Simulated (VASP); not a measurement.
# InBiS3 (Pm-3m) in VASP: a series of runs, part 2 of 2

VASP 6.6.1. Earlier steps stand in the parts before.

**3. Relaxation of cell and atoms, PBE**

INCAR

```
ALGO = Normal
EDIFF = 1E-6
EDIFFG = -0.01
ENCUT = 600
GGA = PE
IBRION = 2
ISIF = 3
ISMEAR = 0
LASPH = T
LCHARG = F
LREAL = F
LWAVE = F
NELM = 100
NSW = 100
PREC = Accurate
SIGMA = 0.1
```

KPOINTS

```
k-points
0
Gamma
  8 8 8
```

POSCAR

```
InBiS3
1.0
    4.9832116067      0.0000000000      0.0000000000
    0.0000000000      4.9832116067      0.0000000000
    0.0000000000      0.0000000000      4.9832116067
In Bi S
1 1 3
Direct
    0.0000000000      0.0000000000      0.0000000000
    0.5000000000      0.5000000000      0.5000000000
    0.5000000000      0.0000000000      0.0000000000
    0.0000000000      0.5000000000      0.0000000000
    0.0000000000      0.0000000000      0.5000000000
```

Potentials or basis: VASP PAW PBE potentials, release 64 (In_d, Bi_d, S).

Launch:

```console
> cat potpaw_PBE.64/In_d/POTCAR potpaw_PBE.64/Bi_d/POTCAR potpaw_PBE.64/S/POTCAR > POTCAR
> mpirun -np 1 vasp_std > vasp.out
```

OUTCAR:

```text
EDIFF = 1E-6
   EDIFFG = -0.01
   ENCUT = 600
   GGA = PE
   IBRION = 2
   ISIF = 3
   ISMEAR = 0
   LASPH = T
   LREAL = F
   NELM = 100
   NSW = 100
   PREC = Accurate

 ion  position               nearest neighbor table
   1  0.000  0.000  0.000-   3 2.49   4 2.49   5 2.49   5 2.49   4 2.49   3 2.49
   2  0.500  0.500  0.500-
   3  0.500  0.000  0.000-   1 2.49   1 2.49
   4  0.000  0.500  0.000-   1 2.49   1 2.49
   5  0.000  0.000  0.500-   1 2.49   1 2.49

  LATTYP: Found a simple cubic cell.
 ALAT       =     4.9832116067

  Lattice vectors:

 A1 = (   4.9832116067,   0.0000000000,   0.0000000000)
 A2 = (   0.0000000000,   4.9832116067,   0.0000000000)
 A3 = (   0.0000000000,   0.0000000000,   4.9832116067)

Analysis of symmetry for initial positions (statically):
=====================================================================
 Subroutine PRICEL returns:
 Original cell was already a primitive cell.

 Routine SETGRP: Setting up the symmetry group for a
 simple cubic supercell.

 Subroutine GETGRP returns: Found 48 space group operations
 (whereof 48 operations were pure point group operations)
 out of a pool of 48 trial point group operations.

The static configuration has the point symmetry O_h .

Analysis of symmetry for dynamics (positions and initial velocities):
=====================================================================
 Subroutine PRICEL returns:
 Original cell was already a primitive cell.

 Routine SETGRP: Setting up the symmetry group for a
 simple cubic supercell.

 Subroutine GETGRP returns: Found 48 space group operations
 (whereof 48 operations were pure point group operations)
 out of a pool of 48 trial point group operations.

The dynamic configuration has the point symmetry O_h .

[... 117 lines left out ...]
   EMIN   =  10.00;   EMAX   =-10.00  energy-range for DOS
   EFERMI =   0.00;   METHOD = LEGACY
   ISMEAR =     0;   SIGMA  =   0.10  broadening in eV -4-tet -1-fermi 0-gaus
   EFERMI_NEDOS =   21; number of points for ismear=-14 and -15
   IALGO  =     38    algorithm
   IMIX   =      4    mixing-type and parameters
     AMIX     =   0.40;   BMIX     =  1.00
     AMIX_MAG =   1.60;   BMIX_MAG =  1.00
  volume/ion in A,a.u.               =      24.75       167.01
  Fermi-wavevector in a.u.,A,eV,Ry     =   1.177113  2.224421 18.852161  1.385595
  Thomas-Fermi vector in A             =   2.313465
   LORBIT       =      0    0 simple, 1 ext, 2 COOP (PROOUT), +10 PAW based schemes
   GGA     = PE    functional components
   LHFCALC =     F    Hartree Fock is set to
   AEXX    =    0.0000 exact exchange contribution
   IVDW    =     0    specifies the selected vdW correction
   LEPSILON=     F    determine dielectric tensor
   LRPA    =     F    only Hartree local field effects (RPA)
 conjugate gradient relaxation of ions
 non-spin polarized calculation
 Gauss-broadening in eV      SIGMA  =   0.10
  energy-cutoff  :      600.00
  volume of cell :      123.75
 maximum number of plane-waves:      4224
 NGX is ok and might be reduce to    40
   NGX = 19   NGY = 19   NGZ = 19

 number of electron      46.0000015 magnetization

 Free energy of the ion-electron system (eV)
  ---------------------------------------------------
  ext. energy  EPLUGINS =         0.00000000
  ---------------------------------------------------
  free energy    TOTEN  =       -17.82533585 eV

  energy without entropy =      -17.80950957  energy(sigma->0) =      -17.81742271

 E-fermi :   5.0691     XC(G=0):  -9.6666

 val. band max:        5.0234667511   @ k =   0.5000   0.3750   0.2500
 cond. band min:       5.0758069539   @ k =   0.5000   0.3750   0.0000
 fundamental gap:      0.0523402029
 Fermi energy:         5.0691422168

 k-point     1 :       0.0000    0.0000    0.0000
  band No.  band energies     occupation
      1     -18.8518      2.00000
      2     -18.8518      2.00000
      3     -18.8464      2.00000
      4     -18.8464      2.00000
      5     -18.8464      2.00000
      6      -9.5682      2.00000
[... 709 lines left out ...]
     26       6.6133      0.00000
     27       9.5799      0.00000

 [... further k-points ...]
[... 5 lines left out ...]
  --------------------------------------------------------------------------------------
  -------------------------------------------------------------------------------------
  Total        0.0108221      0.0108221      0.0108221      0.0000000      0.0000000      0.0000000
  in kB        0.1401187      0.1401187      0.1401187      0.0000000      0.0000000      0.0000000
  external PRESSURE =       0.1401187 kB  Pullay stress =       0.0000000 kB

 VOLUME and BASIS-vectors are now :
 -----------------------------------------------------------------------------
  energy-cutoff  :      600.00
  volume of cell :      123.75
      direct lattice vectors                 reciprocal lattice vectors
     4.983211607  0.000000000  0.000000000     0.200673798  0.000000000  0.000000000
     0.000000000  4.983211607  0.000000000     0.000000000  0.200673798  0.000000000
     0.000000000  0.000000000  4.983211607     0.000000000  0.000000000  0.200673798

 POSITION                                       TOTAL-FORCE (eV/Angst)
 -----------------------------------------------------------------------------------
      0.00000      0.00000      0.00000         0.000000      0.000000      0.000000
      2.49161      2.49161      2.49161         0.000000      0.000000      0.000000
      2.49161      0.00000      0.00000         0.000000      0.000000      0.000000
      0.00000      2.49161      0.00000         0.000000      0.000000      0.000000
      0.00000      0.00000      2.49161         0.000000      0.000000      0.000000
 -----------------------------------------------------------------------------------
    total drift:                               -0.000000      0.000000     -0.000000

  FREE ENERGIE OF THE ION-ELECTRON SYSTEM (eV)
  ---------------------------------------------------
  free  energy   TOTEN  =       -17.8253358493 eV

  energy  without entropy=      -17.8095095701  energy(sigma->0) =      -17.81742271

 reached required accuracy - stopping structural energy minimisation
```

It took 68 s on 1 thread of Intel Xeon 6975P-C (Granite Rapids), shared host; peak memory 0.33 GiB.

What came out:

```
Free energy             : -17.8253 eV
Pressure after relaxing : 0.0 GPa
Band gap on the k mesh  : none (metal or under the smearing width)
```

Final structure:
```xyz
5
Lattice="4.9832 0.0000 0.0000 0.0000 4.9832 0.0000 0.0000 0.0000 4.9832" Properties=species:S:1:pos:R:3 pbc="T T T"
In    0.0000    0.0000    0.0000
Bi    2.4916    2.4916    2.4916
S     2.4916    0.0000    0.0000
S     0.0000    2.4916    0.0000
S     0.0000    0.0000    2.4916
```

Caveat: the relaxation stopped at its first step, so nothing moved; spin-orbit coupling is left out, which moves the levels of the heavy elements.

**4. Single point, PBE**

INCAR

```
ALGO     = Normal         # electronic algorithm
EDIFF    = 1E-7           # SCF threshold, eV
ENCUT    = 520            # plane-wave cutoff, eV
GGA      = PE             # functional
ISIF     = 2              # what is computed and relaxed
ISMEAR   = 0              # smearing method
LASPH    = T              # aspherical terms in the spheres
LCHARG   = T              # write CHGCAR
LELF     = T              # ELF
LREAL    = F              # projectors in reciprocal space
LVHAR    = T            
LWAVE    = F              # write WAVECAR
NBANDS   = 31             # bands
NELM     = 100            # most SCF steps
PREC     = Accurate       # precision mode
SIGMA    = 0.1            # smearing width, eV
```

KPOINTS is that of step 3.

POSCAR is that of step 3.

Potentials or basis: VASP PAW PBE potentials, release 64 (In_d, Bi_d, S).

Launch:

```console
> cat potpaw_PBE.64/In_d/POTCAR potpaw_PBE.64/Bi_d/POTCAR potpaw_PBE.64/S/POTCAR > POTCAR
> mpirun -np 1 vasp_std > vasp.out
```

OUTCAR:

```text
EDIFF = 1E-7
   ENCUT = 520
   GGA = PE
   ISIF = 2
   ISMEAR = 0
   LASPH = T
   LREAL = F
   NELM = 100
   PREC = Accurate

 ion  position               nearest neighbor table
   1  0.000  0.000  0.000-   3 2.49   4 2.49   5 2.49   5 2.49   4 2.49   3 2.49
   2  0.500  0.500  0.500-
   3  0.500  0.000  0.000-   1 2.49   1 2.49
   4  0.000  0.500  0.000-   1 2.49   1 2.49
   5  0.000  0.000  0.500-   1 2.49   1 2.49

  LATTYP: Found a simple cubic cell.
 ALAT       =     4.9832116067

  Lattice vectors:

 A1 = (   4.9832116067,   0.0000000000,   0.0000000000)
 A2 = (   0.0000000000,   4.9832116067,   0.0000000000)
 A3 = (   0.0000000000,   0.0000000000,   4.9832116067)

Analysis of symmetry for initial positions (statically):
=====================================================================
 Subroutine PRICEL returns:
 Original cell was already a primitive cell.

 Routine SETGRP: Setting up the symmetry group for a
 simple cubic supercell.
[... 168 lines left out ...]
  ext. energy  EPLUGINS =         0.00000000
  ---------------------------------------------------
  free energy    TOTEN  =       -17.82522930 eV

  energy without entropy =      -17.80938733  energy(sigma->0) =      -17.81730831

 E-fermi :   5.0693     XC(G=0):  -9.6667

 val. band max:        5.0237879426   @ k =   0.5000   0.3750   0.2500
 cond. band min:       5.0757734358   @ k =   0.5000   0.3750   0.0000
 fundamental gap:      0.0519854933
 Fermi energy:         5.0693438241

 k-point     1 :       0.0000    0.0000    0.0000
  band No.  band energies     occupation
      1     -18.8523      2.00000
      2     -18.8523      2.00000
      3     -18.8468      2.00000
      4     -18.8468      2.00000
      5     -18.8468      2.00000
      6      -9.5679      2.00000
[... 805 lines left out ...]
     30      12.5136      0.00000
     31      13.2439      0.00000

 [... further k-points ...]
[... 5 lines left out ...]
  --------------------------------------------------------------------------------------
  -------------------------------------------------------------------------------------
  Total       -0.0122694     -0.0122694     -0.0122694      0.0000000      0.0000000     -0.0000000
  in kB       -0.1588570     -0.1588570     -0.1588570      0.0000000      0.0000000     -0.0000000
  external PRESSURE =      -0.1588570 kB  Pullay stress =       0.0000000 kB

 VOLUME and BASIS-vectors are now :
 -----------------------------------------------------------------------------
  energy-cutoff  :      520.00
  volume of cell :      123.75
      direct lattice vectors                 reciprocal lattice vectors
     4.983211607  0.000000000  0.000000000     0.200673798  0.000000000  0.000000000
     0.000000000  4.983211607  0.000000000     0.000000000  0.200673798  0.000000000
     0.000000000  0.000000000  4.983211607     0.000000000  0.000000000  0.200673798

 POSITION                                       TOTAL-FORCE (eV/Angst)
 -----------------------------------------------------------------------------------
      0.00000      0.00000      0.00000         0.000000      0.000000      0.000000
      2.49161      2.49161      2.49161         0.000000      0.000000      0.000000
      2.49161      0.00000      0.00000         0.000000      0.000000      0.000000
      0.00000      2.49161      0.00000         0.000000      0.000000      0.000000
      0.00000      0.00000      2.49161         0.000000      0.000000      0.000000
 -----------------------------------------------------------------------------------
    total drift:                               -0.000000      0.000000     -0.000000

  FREE ENERGIE OF THE ION-ELECTRON SYSTEM (eV)
  ---------------------------------------------------
  free  energy   TOTEN  =       -17.8252293001 eV

  energy  without entropy=      -17.8093873262  energy(sigma->0) =      -17.81730831
```

OSZICAR:

```text
N       E                     dE             d eps       ncg     rms          rms(c)
DAV:   1     0.460595644733E+03    0.46060E+03   -0.21390E+04  2170   0.161E+03
DAV:   2     0.410560550947E+02   -0.41954E+03   -0.40275E+03  2249   0.433E+02
DAV:   3    -0.177288844464E+02   -0.58785E+02   -0.55329E+02  2810   0.162E+02
DAV:   4    -0.207276570600E+02   -0.29988E+01   -0.29889E+01  2605   0.376E+01
DAV:   5    -0.208811431134E+02   -0.15349E+00   -0.15347E+00  3443   0.868E+00    0.109E+01
DAV:   6    -0.178046358678E+02    0.30765E+01   -0.59216E+00  2678   0.221E+01    0.675E+00
DAV:   7    -0.178424825601E+02   -0.37847E-01   -0.73515E-01  2653   0.389E+00    0.430E+00
DAV:   8    -0.178596319332E+02   -0.17149E-01   -0.21182E-01  2881   0.275E+00    0.867E-01
DAV:   9    -0.178373246522E+02    0.22307E-01   -0.23070E-01  2621   0.241E+00    0.589E-01
DAV:  10    -0.178255889165E+02    0.11736E-01   -0.26943E-02  2845   0.803E-01    0.162E-01
DAV:  11    -0.178253777304E+02    0.21119E-03   -0.52128E-03  2964   0.322E-01    0.135E-01
DAV:  12    -0.178252323299E+02    0.14540E-03   -0.67996E-04  2620   0.153E-01    0.288E-02
DAV:  13    -0.178252319474E+02    0.38253E-06   -0.40616E-05  3064   0.347E-02    0.175E-02
DAV:  14    -0.178252297959E+02    0.21515E-05   -0.45965E-06  3367   0.112E-02    0.659E-03
DAV:  15    -0.178252292335E+02    0.56239E-06   -0.14892E-06  2430   0.539E-03    0.231E-03
DAV:  16    -0.178252293001E+02   -0.66634E-07   -0.44534E-07  2429   0.288E-03
   1 F= -.17825229E+02 E0= -.17817308E+02  d E =-.158420E-01
```

stdout:

```text
POSCAR found type information on POSCAR InBiS
 POSCAR found :  3 types and       5 ions
 scaLAPACK will be used
 LDA part: xc-table for (Slater+PW92), standard interpolation
 POSCAR, INCAR and KPOINTS ok, starting setup
 FFT: planning ... GRIDC
 FFT: planning ... GRID_SOFT
 FFT: planning ... GRID
 WAVECAR not read
 entering main loop
```

Run time: 70 s. Hardware: 1 thread of Intel Xeon 6975P-C (Granite Rapids), shared host; peak memory 0.31 GiB.

What came out:

```
Free energy            : -17.8252 eV
Pressure               : 0.0 GPa
Band gap on the k mesh : none (metal or under the smearing width)
```

Caveat: spin-orbit coupling is left out, which moves the levels of the heavy elements.
